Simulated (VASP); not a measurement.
```yaml
crystal:
  lattice:
    - [0.00000, 2.01609, 2.00357]
    - [1.95654, 0.00000, 2.00357]
    - [1.95654, 2.01609, 0.00000]
  atoms:
    - { symbol: Pt, position: [0.00000, 0.00000, 0.00000] }
```

The base run (VASP): PBE GGA, plane waves, VASP's PBE PAW potentials (set 64). Numerical set-up: 400 eV cut-off, 14×14×14 Γ-centred mesh, first-order Methfessel-Paxton smearing of 0.10 eV, potentials Pt.

The base run took about 20 core-seconds. Costs are core time on shared hosts, one run each; read them as rough ratios.

Pressures at a finite cut-off hold a Pulay part. The rows at 400, 520 and 800 eV with the potential Pt show how far the pressure moves with the cut-off.

```
setting                                 cost over the base run  electronic steps  bands  pressure (GPa)
--------------------------------------  ----------------------  ----------------  -----  --------------
base run                                             reference                11      9           -3.13
ENCUT = 520                               within a factor of 2                11      9           -3.15
ENCUT = 520, POTCAR Pt_pv (PBE.64 set)           about 2 times                11     12           -2.67
ENCUT = 800                                      about 3 times                11      9           -3.07
```

Left out are runs that failed, have no time on record or changed the cell.

The compound is Pt in the fcc structure. The cell was not relaxed at this level, it is distorted from the ideal structure.
